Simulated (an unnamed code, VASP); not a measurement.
# Si7Ge: VASP beside the unnamed code

One calculation is typed for both programs; each brings its own data sets. How far apart do they land? The cell is generated by rule, not measured, and may not be a known phase. The cell is taken from a series of runs on this material, whose earlier steps may have relaxed, scaled, displaced or heated it; both programs get it as it stands.

Main program and level: unnamed code; plane waves, with VASP 6.6.1 beside it; LDA.

The structure was built from a prototype and need not be the compound's stable phase.

In doubt: the program warns that the response may not be converged on this k-mesh, which bears on the force constants and all frequencies.

### Step 1. The structure

Symmetry: P-43m, No. 215, cubic system. Conventional cell: a = 5.425 Å, b = 5.425 Å, c = 5.425 Å, α = 90.00°, β = 90.00°, γ = 90.00°. Si has 4 Si at 2.34 Å nearest. Si has 3 Si at 2.34 Å and 1 Ge at 2.37 Å nearest. Nearest to Ge lie 4 Si at 2.37 Å. Farther neighbours are not listed.

As a file:

```cif
data_structure
_symmetry_space_group_name_H-M 'P-43m'
_symmetry_Int_Tables_number 215
_cell_length_a 5.4247
_cell_length_b 5.4247
_cell_length_c 5.4247
_cell_angle_alpha 90.000
_cell_angle_beta 90.000
_cell_angle_gamma 90.000
_cell_volume 159.64
loop_
_atom_site_label
_atom_site_type_symbol
_atom_site_symmetry_multiplicity
_atom_site_Wyckoff_symbol
_atom_site_fract_x
_atom_site_fract_y
_atom_site_fract_z
_atom_site_occupancy
Si1 Si 3 c 0.50000 0.50000 0.00000 1
Si2 Si 4 e 0.25241 0.25241 0.25241 1
Ge1 Ge 1 a 0.00000 0.00000 0.00000 1
```

### Step 2. The unnamed code: zone-centre phonons, LDA

The unnamed code runs on its PAW soft_1 files.

Second derivatives magnify differences that forces hide, and they need a tight electronic threshold.

input.yaml

```yaml
crystal:
  lattice:
    - [5.4247193723, 0.0, 0.0]
    - [0.0, 5.4247193723, 0.0]
    - [0.0, 0.0, 5.4247193723]
  atoms:
    - { symbol: Si, position: [0.5, 0.5, 0.0] }
    - { symbol: Si, position: [0.5, 0.0, 0.5] }
    - { symbol: Si, position: [0.0, 0.5, 0.5] }
    - { symbol: Si, position: [0.2524089158, 0.2524089158, 0.2524089158] }
    - { symbol: Si, position: [0.7475910842, 0.7475910842, 0.2524089158] }
    - { symbol: Si, position: [0.7475910842, 0.2524089158, 0.7475910842] }
    - { symbol: Si, position: [0.2524089158, 0.7475910842, 0.7475910842] }
    - { symbol: Ge, position: [0.0, 0.0, 0.0] }
kpoints:
  mp_grid: { grid: [6, 6, 6] }
hamiltonian:
  xc: lda
  pseudopotentials: { kind: paw, paw: { folder: soft_1 }, xc_functional: pbe }
scf:
  occupations: { method: fixed }
output:
  eigenvalues: true
phonons:
  method: dfpt
  dielectric: true
  rigid_motions: translations
```

Started as:

```console
dft run input.yaml --threads 4 --pin off --max-ram 16384MiB --backend cpu --events-out ev --progress --plain --runs-dir out
```

Numbers of over 12 decimals in the logs are rounded to 6 here.

Output:

```text
Engine: dft, aarch64-unknown-linux-gnu
Pseudopotentials: kind: paw
Pseudopotential: Si, paw, valence charge 4, recommended cutoff 420 eV (normal), soft_1/Si.paw
Pseudopotential: Ge, paw, valence charge 14, recommended cutoff 420 eV (normal), soft_1/Ge.paw
Functional definition: SPW92
  exchange = slater_x
  correlation = pw_c
Crystal: 8 atoms, lattice volume = 159.636 Å³
Basis set: ecut = 420 eV, 3119 PW (Γ), exchange–correlation on 80×80×80 points (8 copies of the dense FFT grid, shifted against one another)
Bands: 29, of which v1, the nominal top of the filled ones, is band 21 counted from 1 (20 counted from 0)
Symmetry: 24 space group operations
k-points: 112 of 216 (irreducible under 1 space group operation, time reversal used)
Non-local potential: Si, projectors of the file, l = 0: 2, l = 1: 2, l = 2: 1
Non-local potential: Ge, projectors of the file, l = 0: 2, l = 1: 2, l = 2: 3, l = 3: 1
PAW form: soft (Blöchl's): semilocal exchange-correlation on the pseudo side does not see the compensation charge
PAW frozen core: Si, regenerated for the run's functional, and the local potential with it (the file was generated under x = pbe(κ = 0.804, μ = 0.219515), c = pbe(β = 0.066725))
PAW frozen core: Ge, regenerated for the run's functional, and the local potential with it (the file was generated under x = pbe(κ = 0.804, μ = 0.219515), c = pbe(β = 0.066725))
PAW one-centre angular grid: Si, 110 points (default); XC on 64 Gauss nodes
PAW one-centre angular grid: Ge, 590 points (default); XC on 64 Gauss nodes
Initial density: superposition of atomic densities (chi_scale 0.1, normalization cell, long waves kept (reshape's long-wave potential 0.01 eV rms))
Initial wavefunctions: pseudopotential atomic-orbital guess
Functional: x = slater, c = lda
SCF iter   1: F=—  HF=-8477.273292 eV  |F-HF|=—  |Δ(HF+E_count)|=         —  Δρ=4.61e-2  dr2=3.25e0  ethr=3.10e-3  ⟨swp⟩=5.0  Hψ=14206  notcnv=0  defer=489
preconditioner: auto → Resta (q_TF=auto, 2.184 Å⁻¹)  ε∞=5.1  [insulator: Δε(μ)=0.656 eV  Ē_g=8.163 eV  n_scr=26 (ndim 8)  ℏωp=16.6 eV  f_vac=0.000  ε∞_Penn≈5.1]
SCF iter   2: F=—  HF=-8476.589492 eV  |F-HF|=—  |Δ(HF+E_count)|=   6.84e-1  Δρ=2.62e-2  dr2=1.09e0  ethr=3.10e-3  ⟨swp⟩=2.0  Hψ=4467  notcnv=0  defer=572
SCF iter   3: F=—  HF=-8476.261846 eV  |F-HF|=—  |Δ(HF+E_count)|=   3.28e-1  Δρ=2.79e-3  dr2=1.18e-2  ethr=2.60e-3  ⟨swp⟩=2.8  Hψ=5282  notcnv=0  defer=594
SCF iter   4: F=—  HF=-8476.250778 eV  |F-HF|=—  |Δ(HF+E_count)|=   1.11e-2  Δρ=1.68e-3  dr2=4.36e-3  ethr=2.81e-5  ⟨swp⟩=2.9  Hψ=5647  notcnv=0  defer=658
SCF iter   5: F=—  HF=-8476.251398 eV  |F-HF|=—  |Δ(HF+E_count)|=   6.20e-4  Δρ=3.98e-4  dr2=3.28e-4  ethr=1.04e-5  ⟨swp⟩=2.0  Hψ=5485  notcnv=0  defer=658
SCF iter   6: F=—  HF=-8476.251498 eV  |F-HF|=—  |Δ(HF+E_count)|=   1.00e-4  Δρ=4.94e-5  dr2=4.30e-6  ethr=7.82e-7  ⟨swp⟩=2.0  Hψ=5247  notcnv=0  defer=600
SCF iter   7: F=—  HF=-8476.251501 eV  |F-HF|=—  |Δ(HF+E_count)|=   2.80e-6  Δρ=4.49e-6  dr2=2.50e-8  ethr=1.02e-8  ⟨swp⟩=2.1  Hψ=4732  notcnv=0  defer=519
SCF iter   8: F=—  HF=-8476.251499 eV  |F-HF|=—  |Δ(HF+E_count)|=   1.65e-6  Δρ=7.53e-7  dr2=7.99e-10  ethr=5.94e-11  ⟨swp⟩=2.6  Hψ=5681  notcnv=0  defer=473
SCF iter   9: F=-8476.251499 eV  HF=-8476.251499 eV  |F-HF|=3.64e-12  |Δ(HF+E_count)|=  5.46e-12  Δρ=8.73e-8  dr2=1.64e-11  ethr=1.00e-12  ⟨swp⟩=16.4  Hψ=24830  notcnv=0
SCF 1 converged in 9 iterations: F = -8476.251499 eV  dr2 = 1.64e-11
  greatest PAW one-centre occupation: 0.998 electrons in one spin orbital (limit 2), on the Ge atom at site 7 (counted from 0), in its partial waves of l = 2
NSCF: frozen V_eff on 92 k-points
DFPT response loops at Γ: preconditioner auto → Resta (q_TF=auto, 2.184 Å⁻¹)  ε∞=15.2 (no band partly filled); β = 1.00, the filter's whole step (`scf.mixing.beta` (0.50) is not read by the response loops at its default; to damp them type it under 1.00, their step now; it binds the ground state too); Broyden in place of MSR1
── the response to a field inside a basis, on 8×8×8 k-points: an SCF that follows is theirs, and a resumed run solves both again ──
Bands: 22, of which v1, the nominal top of the filled ones, is band 21 counted from 1 (20 counted from 0)
k-points: 20 of 512 (time reversal used)
Initial density: handed on by an earlier stage of this run
Initial wavefunctions: pseudopotential atomic-orbital guess (no wavefunctions were taken with the density)
Eigensolver: Dense (20 Hₖ)
SCF iter   1: F=—  HF=-8476.225418 eV  |F-HF|=—  |Δ(HF+E_count)|=         —  Δρ=1.11e-4  dr2=1.06e-5  ethr=1.00e-1
preconditioner: auto → Resta (q_TF=auto, 2.184 Å⁻¹)  ε∞=7.1  [insulator: Δε(μ)=0.488 eV  Ē_g=6.709 eV  n_scr=26 (ndim 8)  ℏωp=16.6 eV  f_vac=0.000  ε∞_Penn≈7.1]
SCF iter   2: F=—  HF=-8476.225417 eV  |F-HF|=—  |Δ(HF+E_count)|=   1.12e-6  Δρ=6.69e-5  dr2=4.04e-6  ethr=2.52e-8
SCF iter   3: F=—  HF=-8476.225417 eV  |F-HF|=—  |Δ(HF+E_count)|=   1.90e-9  Δρ=1.39e-5  dr2=2.31e-7  ethr=9.61e-9
SCF iter   4: F=-8476.225417 eV  HF=-8476.225417 eV  |F-HF|=4.07e-9  |Δ(HF+E_count)|=   1.80e-7  Δρ=2.88e-6  dr2=1.39e-8  ethr=5.51e-10
SCF 1 converged in 4 iterations: F = -8476.225417 eV  dr2 = 1.39e-8
DFPT response loops at Γ: preconditioner auto → Resta (q_TF=auto, 2.184 Å⁻¹)  ε∞=11.1 (no band partly filled); β = 1.00, the filter's whole step (`scf.mixing.beta` (0.50) is not read by the response loops at its default; to damp them type it under 1.00, their step now; it binds the ground state too); Broyden in place of MSR1
WARN: field response: ε∞ stands inside a basis, on 8×8×8 points; the force constants stand on the 6×6×6 k-mesh, whose period is 10.95 times the interband length at k = (-0.5000, -0.5000, -0.5000), direct gap 2.096 eV, under 14: take them and everything formed from them as unconverged, and compare with a denser kpoints.mp_grid
SCF converged after 9 iterations
Free energy (F): -8476.251499 eV
Harris-Foulkes:  -8476.251499 eV  (|F-HF|=3.64e-12)
Internal energy: -8476.251499 eV  (E = F + TS)
E sigma→0 (E₀):  -8476.251499 eV
Fermi energy:    6.545521 eV
--- Per-component energies (eV) ---
  E_band       = -134.393217
  E_kinetic    = 380.304568
  E_local      = -2975.971643  (includes V_loc(G=0)·N_el)
  E_nonlocal   = 389.014682
  E_hartree    = 1393.270918
  E_xc         = -464.426156
  E_vxc        = -403.248779  (∫ρ·V_xc dr)
  E_paw        = -5330.203328  (= ΣΔE_a)
  E_vpaw       = -311.034176  (= ΣTr[D̂ρ^β])
  E_aug_tail   = 0.000271  (compensation charges beyond the density's cutoff)
  E_ewald      = -1870.739453
  E_core_change = 2.498642  (= ΣΔE_core)
  E_smearing   = -0.000000  (= −TS)
  E_closure    = 0.000000  (closes the sum)
  Σ components = -8476.251499   (vs F -8476.251499, Δ=0.00e0)
--- Band table (eV; the first three rows and the last of 112) ---
  k-point 0: bands = [... 17 lower, 3.6364, 6.5455, 6.5455, 6.5455, 6.8047, 7.1950, 7.1950, 7.1950, ... 4 higher]
  k-point 1: bands = [... 17 lower, 3.7302, 5.7932, 6.1091, 6.1091, 6.9635, 7.5025, 7.7688, 7.8091, ... 4 higher]
  k-point 2: bands = [... 17 lower, 4.0626, 4.4028, 5.3256, 5.3256, 7.1435, 8.1415, 8.4486, 9.1476, ... 4 higher]
  k-point 111: bands = [... 17 lower, 5.2621, 5.4268, 5.4268, 5.4268, 7.5226, 7.9937, 7.9937, 7.9937, ... 4 higher]
--- Phonons (Γ-DFPT): 4 representative perturbations + reference, on 112 of 216 k-points (Σ response iterations 13) ---
  k mesh reduced under 1 symmetry operation, with k and −k counted as one. Each operation leaves every solved perturbation unchanged. A smaller set is not considered because the run solves the response to a homogeneous field
  ASR residual: 4.712e-5 → 0.000e0 eV/Å²; symmetrization residual: 2.309e-5 eV/Å²
  ASR residual per site (eV/Å²): 4.71e-5 4.71e-5 4.71e-5 8.22e-6 8.22e-6 8.22e-6 8.22e-6 4.69e-5
  Γ frequencies (cm⁻¹): 0.00 0.00 0.00 112.51 112.51 112.51 139.07 139.07 139.07 339.36 339.36 339.36 403.12 408.31 408.31 437.48 437.48 437.48 457.19 457.19 457.19 502.47 502.47 502.47
  ε∞ (high-frequency dielectric tensor):
       13.756320    -0.000000     0.000000
       -0.000000    13.756320    -0.000000
        0.000000    -0.000000    13.756320
  ε⁰ (static dielectric tensor: ions relaxed, cell fixed):
       13.758052    -0.000000     0.000000
       -0.000000    13.758052    -0.000000
        0.000000    -0.000000    13.758052
  ε⁰ − ε∞ (ionic part):
        0.001732    -0.000000    -0.000000
       -0.000000     0.001732     0.000000
       -0.000000     0.000000     0.001732
  softest optical mode at Γ: 112.51 cm⁻¹; the repairs (sum rule, projections) moved no ω² at Γ by more than (2.41 cm⁻¹)²
  Born effective charges Z* (e; rows j = field, columns β = displacement):
    site 0:
        -0.09085   -0.00000    0.00000
        -0.00000   -0.09085    0.00000
         0.00000    0.00000    0.06379
    site 1:
        -0.09085    0.00000    0.00000
         0.00000    0.06379    0.00000
        -0.00000    0.00000   -0.09085
    site 2:
         0.06379    0.00000   -0.00000
        -0.00000   -0.09085   -0.00000
         0.00000   -0.00000   -0.09085
    site 3:
         0.03854    0.02337    0.02337
         0.02337    0.03854    0.02337
         0.02337    0.02337    0.03854
    site 4:
         0.03854    0.02337   -0.02337
         0.02337    0.03854   -0.02337
        -0.02337   -0.02337    0.03854
    site 5:
[...]
site 6:
[...]
site 7:
[...]
Z* charge neutrality: 7.347e-3 e pre-enforcement
  solved inside a basis spanned on kpoints, on 8×8×8 k-points, its susceptibility summed on 10×10×10: ε∞ is read to err by 4.6e-2, Z* by 1.7e-2 e (field_mesh: kpoints solves on kpoints); Z* is corrected for what the basis lacks
  optical modes at Γ without the LO–TO term, one row a degenerate level:
      ω (cm⁻¹)  modes    IR ((D/Å)²/amu)
[...]
optical modes at Γ + LO–TO along q̂ = [1.0000, 0.0000, 0.0000]:
      ω (cm⁻¹)  modes    IR ((D/Å)²/amu)
[...]
optical modes at Γ + LO–TO along q̂ = [0.0000, 1.0000, 0.0000]:
      ω (cm⁻¹)  modes    IR ((D/Å)²/amu)
[...]
optical modes at Γ + LO–TO along q̂ = [0.0000, 0.0000, 1.0000]:
      ω (cm⁻¹)  modes    IR ((D/Å)²/amu)
[...]
339.36      1             0.0003
        403.12      1             0.0000
        408.31      2             0.0000
        437.48      2             0.0406
        437.50      1             0.0203
        457.19      3             0.0000
        502.47      2             0.0104
        502.47      1             0.0052
```

Elapsed: 99 s, on 4 threads of Arm Neoverse V2, shared host; peak memory 2.1 GiB.

The column dr2 measures how far the density is from self-consistency, as an energy; F and HF (Harris–Foulkes) agree once it is small.

[end of part 1 of 3]

[Lines on the potential files, build, host, timing and source positions are cut from VASP's logs without a mark.]

[Logs are printed without paths, hosts, clocks, repeated set-up lines and the standing remarks that a program may print on its own settings, such as how far it seeks lower states.]

[Hosts, paths, dates, database ids (printed as entryN), source tags and the programs' standing remarks are cut or masked in the printed files.]

[VASP runs that did not converge can be left out without a line of their own.]
